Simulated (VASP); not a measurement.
Computed with revTPSS meta-GGA, VASP's PBE PAW potentials (set 64) (plane waves; VASP 6.6.1). For the first row: Run with 520 eV cut-off, 8×8×8 Γ-centred mesh, Gaussian smearing of 0.050 eV, potentials Zn Te.

```json
[
 {"system": "ZnTe (zinc blende)", "energy (eV/atom)": "9.6881"},
 {"system": "Zn atom", "energy (eV/atom)": "5.3893"},
 {"system": "Te atom", "energy (eV/atom)": "18.7011"}
]
```

Atoms are spin-polarised in a large box without symmetry, with the spin fixed by Hund's rule, and may not be in the lowest state of each functional; no zero-point energy is added.  Spin-orbit coupling is left out, which shifts such energies by up to tenths of an eV for the heavy elements here.

Q: What is the cohesive energy per atom of ZnTe?

A: The references average (1×(5.3893) + 1×(18.7011))/2 = 12.0452 eV, so the cohesive energy is 12.0452 − (9.6881) = 2.357 eV/atom.
